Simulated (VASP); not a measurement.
# A VASP study of MnSi (optB86b-vdW + U): structure first, properties next, part 2 of 3

How well does optB86b-vdW + U reproduce what experiment finds for MnSi? The cell is relaxed first, and properties follow on it. The start is a cell from a database of measured crystal structures.

VASP 6.6.1; optB86b-vdW, DFT+U (Mn d 4 eV), spin-polarised from a ferromagnetic start; plane waves and PAW (Mn_pv, Si).

Still holding for the runs below: The magnetic state follows from one typed start and may not be the lowest.

So far, moment of the cell, from the last line of the log (μB): step 2 (full relaxation (optB86b-vdW + U)) 13.6; step 3 (second relaxation) 13.6.

The database entry behind the starting cell differs from later determinations by our own check (0.1 to 0.3 % short, probably kX units), so it need not match the best structure at ambient conditions.

### 6. Density of states (optB86b-vdW + U)

Here the states are counted by energy and projected on the atoms. The mesh is finer than in the run before.

INCAR

```
SYSTEM = MnSi
PREC = Accurate
ENCUT = 400
EDIFF = 1E-06
NELM = 100
ISMEAR = -5
SIGMA = 0.05
LREAL = .FALSE.
ALGO = Normal
GGA = MK
AGGAC = 0
LUSE_VDW = .TRUE.
PARAM1 = 0.1234
PARAM2 = 1
LASPH = .TRUE.
NBANDS = 67
ISPIN = 2
MAGMOM = 3.754 3.754 3.754 3.754 -0.182 -0.182 -0.182 -0.182
LDAU = .TRUE.
LDAUTYPE = 2
LDAUL = 2 -1
LDAUU = 4 0
LDAUJ = 0 0
LDAUPRINT = 1
LMAXMIX = 4
LORBIT = 11
LWAVE = .FALSE.
LCHARG = .FALSE.
KPAR = 4
NEDOS = 2001
```

POSCAR

```
MnSi
1.0
    4.8891175910      0.0000000000      0.0000000000
    0.0000000000      4.8891175910      0.0000000000
    0.0000000000      0.0000000000      4.8891175910
Mn Si
4 4
Direct
    0.1443646528      0.1443646528      0.1443646528
    0.3556353472      0.8556353472      0.6443646528
    0.6443646528      0.3556353472      0.8556353472
    0.8556353472      0.6443646528      0.3556353472
    0.8441778057      0.8441778057      0.8441778057
    0.6558221943      0.1558221943      0.3441778057
    0.3441778057      0.6558221943      0.1558221943
    0.1558221943      0.3441778057      0.6558221943
```

KPOINTS

```
Automatic mesh
0
Gamma
7 7 7
0 0 0
```

PAW data sets: Mn_pv and Si (PBE family, release 64).

Started as:

```sh
mpirun -np 4 vasp_std
```

Elapsed: 78 s, on 4 MPI ranks of Intel Xeon 6975P-C (Granite Rapids), shared host; peak memory 2 GiB.

With tetrahedra the forces and stress of a metal are not exact derivatives of the energy.

This step gave:

```
SCF cycles                                        : 22
irreducible k-points                              : 24
free energy (TOTEN)                               : -29.85 eV
Fermi energy                                      : 8.922 eV
pressure                                          : 0.9281 GPa
moment of the cell, from the last line of the log : 13.79 μB
DOS at the Fermi level                            : 4.981 states/eV/cell
```

The density of states has structure finer than the step of the table below, so its rows give means over 0.5 eV, whole bins alone (the curve runs from -12.0 to 3.03 eV). Peaks (eV: height): total up -5.09: 11.7, -4.87: 17.8, -4.07: 13.6, -3.85: 12.9; total down 0.13: 5.39, 1.58: 7.40, 2.08: 5.59, 2.88: 8.88; Mn d up -5.09: 8.48, -4.87: 14.2, -4.07: 11.2, -3.85: 11.3; Mn d down 0.13: 2.85, 1.58: 5.37, 2.08: 4.41, 2.88: 6.93; Si p up -5.09: 0.498, 1.29: 0.454, 2.45: 0.468, 2.88: 0.533.

States under -12.0 eV and over 3.0 eV are left out. The density of states by energy, zero at the Fermi level; means over each step; 7 of 12 lines; values in states/eV/cell:

```
energy (eV)  total up  total down  Mn d up  Mn d down  Si p up  Si p down  Si s up
      -11.5     0.252       0.287   7.9e-4          0  0.00167    0.00209   0.0725
      -11.0     0.446       0.505  0.00363    0.00169  0.00535    0.00661    0.129
      -10.5     0.631       0.598  0.00885    0.00295   0.0103     0.0103    0.184
      -10.0     0.718       0.756   0.0196    0.00689   0.0147     0.0163    0.214
       -9.5      1.25        1.20   0.0578     0.0163   0.0259     0.0267    0.387
       -9.0     0.595       0.488   0.0441     0.0101   0.0135     0.0127    0.186
       -8.5      1.13       0.549    0.135     0.0151   0.0411     0.0233    0.304
       -8.0      1.66        1.43    0.289     0.0503   0.0522     0.0622    0.452
       -7.5      1.31        1.05    0.336     0.0491   0.0250     0.0411    0.357
       -7.0   0.00313       0.876        0     0.0536        0     0.0270        0
       -6.5     0.891       0.223    0.260     0.0164    0.102    0.00508   0.0179
       -6.0      2.93       0.319     1.28     0.0122    0.285     0.0567   0.0486
       -5.5      3.88       0.770     2.31     0.0392    0.281      0.139   0.0240
       -5.0      8.44        1.55     6.41      0.101    0.263      0.290   0.0294
       -4.5      7.66        1.61     5.98      0.123    0.236      0.315   0.0262
       -4.0      9.88        1.75     8.42      0.151    0.166      0.350   0.0339
       -3.5      5.69        1.86     4.77      0.191    0.111      0.369   0.0445
       -3.0      2.07        1.20     1.29      0.171    0.134      0.241   0.0406
       -2.5      2.53        1.41     1.31      0.251    0.197      0.256    0.101
       -2.0     0.919        2.39    0.451      0.480   0.0822      0.409   0.0490
       -1.5      1.31        2.43    0.573      0.630    0.140      0.398   0.0959
       -1.0      1.78        2.59    0.731      0.853    0.207      0.334    0.151
       -0.5      1.10        2.76    0.366       1.10    0.145      0.325    0.107
        0.0      1.55        3.67    0.455       1.86    0.226      0.333    0.170
        0.5      1.59        2.29    0.401       1.36    0.258      0.140    0.158
        1.0      1.74        2.22    0.394       1.45    0.307      0.114    0.129
        1.5      1.50        3.42    0.292       2.46    0.283     0.0969    0.100
        2.0      1.70        4.83    0.298       3.75    0.323     0.0860   0.0907
        2.5      1.90        3.24    0.296       2.64    0.386     0.0454   0.0827
```

The finer mesh and the other smearing move the Fermi level by -0.03 eV from the 5×5×5 run, a small shift, which tests the Fermi level alone. Of the states within 0.3 eV of the Fermi level, the largest shares in the PAW spheres are Mn d 44 % and Si p 11 %. The rest lies in smaller channels or between the spheres.

### 7. Vibrations at Γ (optB86b-vdW + U)

Zone-centre modes test whether the atoms sit at a minimum within this cell. IBRION = 6 takes the force constants from differences of forces between displaced cells, so the forces must be tight.

Changes to INCAR since step 6:

```diff
@@ -3,6 +3,6 @@
 ENCUT = 400
-EDIFF = 1E-06
+EDIFF = 1E-08
 NELM = 100
-ISMEAR = -5
-SIGMA = 0.05
+ISMEAR = 1
+SIGMA = 0.2
 LREAL = .FALSE.
@@ -15,3 +15,3 @@
 LASPH = .TRUE.
-NBANDS = 67
+NBANDS = 55
 ISPIN = 2
@@ -29,2 +29,6 @@
 KPAR = 4
-NEDOS = 2001
+IBRION = 6
+NFREE = 2
+POTIM = 0.015
+ISIF = 2
+NSW = 1
```

POSCAR is that of step 6.

KPOINTS

```
Automatic mesh
0
Gamma
6 6 6
0 0 0
```

Started as:

```sh
mpirun -np 4 vasp_std
```

Wall time 7.2 min (4 MPI ranks); peak memory 4.7 GiB.

The last energy, forces, stress and levels in OUTCAR belong to the last displaced cell, not to the cell of POSCAR. A U on the itinerant d states of such a compound is hard to justify; it moves the bands at the Fermi level.

This step gave:

```
bands                     : 55
pressure of the cell      : 0.8263 GPa
largest force of the cell : 0.03547 eV/Å
```

Modes at Γ, with each element's share of the kinetic energy:

```
mode  frequency (cm⁻¹)  symmetry  Mn %  Si %
   1              -0.8  acoustic    66    34
   2              -0.8  acoustic    66    34
   3              -0.8  acoustic    66    34
   4              78.0         E    62    38
   5              78.0         E    62    38
   6              95.3         T    44    56
   7              95.3         T    44    56
   8              95.3         T    44    56
   9             123.9         T    58    42
  10             123.9         T    58    42
  11             123.9         T    58    42
  12             175.3         A    99     1
  13             215.0         T    51    49
  14             215.0         T    51    49
  15             215.0         T    51    49
  16             233.6         T    54    46
  17             233.6         T    54    46
  18             233.6         T    54    46
  19             233.8         E    38    62
  20             233.8         E    38    62
  21             296.7         A     1    99
  22             314.4         T    27    73
  23             314.4         T    27    73
  24             314.4         T    27    73
```

Displacements in mode 4 (78.0 cm⁻¹), the largest set to 1:
```
Mn1  0.40  0.51 -0.91
Mn2 -0.40 -0.51 -0.91
Mn3  0.40 -0.51  0.91
Mn4 -0.40  0.51  0.91
Si5 -0.55 -0.45  1.00
Si6  0.55  0.45  1.00
Si7 -0.55  0.45 -1.00
Si8  0.55 -0.45 -1.00
```

Displacements in mode 19 (233.8 cm⁻¹), the largest set to 1:
```
Mn1 -0.28 -0.29  0.57
Mn2  0.28  0.29  0.57
Mn3 -0.28  0.29 -0.57
Mn4  0.28 -0.29 -0.57
Si5 -0.61 -0.39  1.00
Si6  0.61  0.39  1.00
Si7 -0.61  0.39 -1.00
Si8  0.61 -0.39 -1.00
```

The three acoustic modes lie within 0.8 cm⁻¹ of zero, and all others are real. By the characters of their eigenvectors the optical modes sort into (cm⁻¹) Raman active: E 78, T 95, T 124, A 175, T 215, T 234, E 234, A 297, T 314; infrared active: T 95, T 124, T 215, T 234, T 314.

### 8. Volume scan with optB86b-vdW + U

An equation of state needs energies on both sides of the minimum, all on one mesh and cutoff.

Changes to INCAR since step 7:

```diff
@@ -3,6 +3,6 @@
 ENCUT = 400
-EDIFF = 1E-08
+EDIFF = 1E-06
 NELM = 100
-ISMEAR = 1
-SIGMA = 0.2
+ISMEAR = 0
+SIGMA = 0.05
 LREAL = .FALSE.
@@ -29,6 +29,2 @@
 KPAR = 4
-IBRION = 6
-NFREE = 2
-POTIM = 0.015
 ISIF = 2
-NSW = 1
```

Changes to POSCAR since step 7:

```diff
@@ -2,5 +2,5 @@
 1.0
-    4.8891175910      0.0000000000      0.0000000000
-    0.0000000000      4.8891175910      0.0000000000
-    0.0000000000      0.0000000000      4.8891175910
+    4.7893116760      0.0000000000      0.0000000000
+    0.0000000000      4.7893116760      0.0000000000
+    0.0000000000      0.0000000000      4.7893116760
 Mn Si
```

KPOINTS

```
Automatic mesh
0
Gamma
5 5 5
0 0 0
```

Started as:

```sh
mpirun -np 4 vasp_std
```

The job ended after 49 s (4 MPI ranks; peak memory 1.8 GiB).

The scan keeps the cell's shape and the fractional positions fixed.

Numbers from this step:

```
SCF cycles                                        : 19
irreducible k-points                              : 11
free energy (TOTEN)                               : -29.70 eV
energy at zero smearing                           : -29.69 eV
Fermi energy                                      : 9.551 eV
pressure                                          : 4.232 GPa
moment of the cell, from the last line of the log : 12.85 μB
```

Spin moment in the PAW sphere by atom:

```
atom  spin moment in the PAW sphere (μB)
 Mn1                                3.58
 Mn2                                3.58
 Mn3                                3.58
 Mn4                                3.58
 Si5                               -0.18
 Si6                               -0.18
 Si7                               -0.18
 Si8                               -0.18
```

The pressure here is 4.23 GPa.

### 9. Volume scan with optB86b-vdW + U (run 2)

INCAR is that of step 8.

Changes to POSCAR since step 8:

```diff
@@ -2,5 +2,5 @@
 1.0
-    4.7893116760      0.0000000000      0.0000000000
-    0.0000000000      4.7893116760      0.0000000000
-    0.0000000000      0.0000000000      4.7893116760
+    4.8230403343      0.0000000000      0.0000000000
+    0.0000000000      4.8230403343      0.0000000000
+    0.0000000000      0.0000000000      4.8230403343
 Mn Si
```

KPOINTS is that of step 8.

Started as:

```sh
mpirun -np 4 vasp_std
```

Run time: 56 s. Hardware: 4 MPI ranks; peak memory 1.8 GiB; 3.6 min of CPU time.

This step gave:

```
SCF cycles                                        : 18
free energy (TOTEN)                               : -29.78 eV
energy at zero smearing                           : -29.77 eV
Fermi energy                                      : 9.341 eV
pressure                                          : 4.229 GPa
moment of the cell, from the last line of the log : 13.48 μB
```

Spin moment in the PAW sphere by atom:

```
atom  spin moment in the PAW sphere (μB)
 Mn1                                3.69
 Mn2                                3.69
 Mn3                                3.69
 Mn4                                3.69
 Si5                               -0.17
 Si6                               -0.17
 Si7                               -0.17
 Si8                               -0.17
```

The pressure falls from 4.23 to 4.23 GPa.

The run ends at a pressure of 4.23 GPa, with forces up to 0.037 eV/Å.

### 10. Volume scan with optB86b-vdW + U (run 3)

INCAR is that of step 9.

Changes to POSCAR since step 9:

```diff
@@ -2,5 +2,5 @@
 1.0
-    4.8230403343      0.0000000000      0.0000000000
-    0.0000000000      4.8230403343      0.0000000000
-    0.0000000000      0.0000000000      4.8230403343
+    4.8563037326      0.0000000000      0.0000000000
+    0.0000000000      4.8563037326      0.0000000000
+    0.0000000000      0.0000000000      4.8563037326
 Mn Si
```

KPOINTS is that of step 9.

Started as:

```sh
mpirun -np 4 vasp_std
```

Elapsed: 45 s, on 4 MPI ranks; peak memory 1.8 GiB; 2.9 min of CPU time.

Spin moment in the PAW sphere by atom:

```
atom  spin moment in the PAW sphere (μB)
 Mn1                                3.73
 Mn2                                3.73
 Mn3                                3.73
 Mn4                                3.73
 Si5                               -0.17
 Si6                               -0.17
 Si7                               -0.17
 Si8                               -0.17
```

The pressure falls from 4.23 to 2.12 GPa.

The run ends at a pressure of 2.12 GPa, with forces up to 0.023 eV/Å.

### 11. Volume scan with optB86b-vdW + U (run 4)

INCAR is that of step 10.

Changes to POSCAR since step 10:

```diff
@@ -2,5 +2,5 @@
 1.0
-    4.8563037326      0.0000000000      0.0000000000
-    0.0000000000      4.8563037326      0.0000000000
-    0.0000000000      0.0000000000      4.8563037326
+    4.8891175910      0.0000000000      0.0000000000
+    0.0000000000      4.8891175910      0.0000000000
+    0.0000000000      0.0000000000      4.8891175910
 Mn Si
```

KPOINTS is that of step 10.

Started as:

```sh
mpirun -np 4 vasp_std
```

Wall time 50 s (4 MPI ranks); peak memory 1.8 GiB.

The pressure falls from 2.12 to 0.05 GPa.

The run ends at a pressure of 0.05 GPa, with forces up to 0.0046 eV/Å.

### 12. Volume scan with optB86b-vdW + U (run 5)

INCAR is that of step 11.

Changes to POSCAR since step 11:

```diff
@@ -2,5 +2,5 @@
 1.0
-    4.8891175910      0.0000000000      0.0000000000
-    0.0000000000      4.8891175910      0.0000000000
-    0.0000000000      0.0000000000      4.8891175910
+    4.9214967968      0.0000000000      0.0000000000
+    0.0000000000      4.9214967968      0.0000000000
+    0.0000000000      0.0000000000      4.9214967968
 Mn Si
```

KPOINTS is that of step 11.

Started as:

```sh
mpirun -np 4 vasp_std
```

Run time: 54 s. Hardware: 4 MPI ranks; peak memory 1.8 GiB.

Spin moment in the PAW sphere by atom:

```
atom  spin moment in the PAW sphere (μB)
 Mn1                                3.82
 Mn2                                3.82
 Mn3                                3.82
 Mn4                                3.82
 Si5                               -0.17
 Si6                               -0.17
 Si7                               -0.17
 Si8                               -0.17
```

The pressure falls from 0.05 to -0.46 GPa.

The run ends at a pressure of -0.46 GPa, with forces up to 0.022 eV/Å.

### 13. Volume scan with optB86b-vdW + U (run 6)

INCAR is that of step 12.

Changes to POSCAR since step 12:

```diff
@@ -2,5 +2,5 @@
 1.0
-    4.9214967968      0.0000000000      0.0000000000
-    0.0000000000      4.9214967968      0.0000000000
-    0.0000000000      0.0000000000      4.9214967968
+    4.9534554637      0.0000000000      0.0000000000
+    0.0000000000      4.9534554637      0.0000000000
+    0.0000000000      0.0000000000      4.9534554637
 Mn Si
```

KPOINTS is that of step 12.

Started as:

```sh
mpirun -np 4 vasp_std
```

Run time: 52 s. Hardware: 4 MPI ranks; peak memory 1.8 GiB.

Spin moment in the PAW sphere by atom:

```
atom  spin moment in the PAW sphere (μB)
 Mn1                                3.88
 Mn2                                3.88
 Mn3                                3.88
 Mn4                                3.88
 Si5                               -0.17
 Si6                               -0.17
 Si7                               -0.17
 Si8                               -0.17
```

The pressure falls from -0.46 to -1.23 GPa.

The run ends at a pressure of -1.23 GPa, with forces up to 0.025 eV/Å.

### 14. Volume scan with optB86b-vdW + U (run 7)

A prediction first. A parabola through the 6 pressures of evenly scaled cells so far, P = 0.76 -59.8 t +71 t² GPa with t = ln(V/V₁) and V₁ the volume at scale 1, gives -2.48 GPa at t = +0.0583.

INCAR is that of step 13.

Changes to POSCAR since step 13:

```diff
@@ -2,5 +2,5 @@
 1.0
-    4.9534554637      0.0000000000      0.0000000000
-    0.0000000000      4.9534554637      0.0000000000
-    0.0000000000      0.0000000000      4.9534554637
+    4.9850069861      0.0000000000      0.0000000000
+    0.0000000000      4.9850069861      0.0000000000
+    0.0000000000      0.0000000000      4.9850069861
 Mn Si
```

KPOINTS is that of step 13.

Started as:

```sh
mpirun -np 4 vasp_std
```

Elapsed: 82 s, on 4 MPI ranks; peak memory 2.1 GiB.

The pressure falls from -1.23 to -2.03 GPa. The parabola predicted -2.48 GPa, -0.45 GPa off.

### 15. Comparing the runs

Times are for 4 MPI ranks of Intel Xeon 6975P-C (Granite Rapids), shared host. Results by setting:

```
no.  volume scale  energy above the lowest point (meV/atom)  pressure (GPa)  time  memory (GiB)
  1          0.94                                     21.23           4.232  49 s           1.8
  2          0.96                                      10.6           4.229  56 s           1.8
  3          0.98                                      3.52           2.118  45 s           1.8
  4             1                                      0.36         0.04958  50 s           1.8
  5          1.02                                      0.21         -0.4565  54 s           1.8
  6          1.04                                         0          -1.226  52 s           1.8
  7          1.06                                      2.28          -2.033  82 s           2.1
```

### 16. Fit for optB86b-vdW + U

This step: Birch-Murnaghan fit, optB86b-vdW, DFT+U (Mn d 4 eV); plane waves and PAW (VASP 6.6.1).

This step runs nothing: it gathers the runs above.

The fit is poor or the pressure derivative of its modulus unusual (most solids lie near 4 to 5), which can come from the mesh or from a state that changes along the scan.

This step gave:

```
pressure derivative of the bulk modulus : 20.65
r.m.s. error of the fit                 : 3.07e-4 eV/atom
minimum inside the sampled range        : yes
bulk modulus                            : 46.10 GPa
equilibrium volume of the fit           : 14.89 Å³/atom
```

The energy above the fitted minimum by volume:

```
volume (Å³/atom)  energy above the fitted minimum (eV/atom)
          13.732                                     0.0216
          14.024                                     0.0109
          14.316                                    0.00387
          14.608                                     7.1e-4
          14.900                                     5.6e-4
          15.193                                     3.5e-4
          15.485                                    0.00263
```

The fitted volume lies +1.92 % from the relaxed one. The atoms bear forces along the scan, since they were held; freeing them would lower the modulus.

[end of part 2 of 3]

[Lines on the potential files, build, host, timing and source positions are cut from VASP's logs without a mark.]

[Logs are printed without paths, hosts, clocks, repeated set-up lines and the standing remarks that a program may print on its own settings, such as how far it seeks lower states.]

[Hosts, paths, dates, database ids (printed as entryN), source tags and the programs' standing remarks are cut or masked in the printed files.]

[A measured line is paired with the nearest computed mode of its activity, which favours agreement.]

[In band tables of VASP the shares of atoms and orbitals are scaled to a sum of 1 inside the atoms' spheres.]
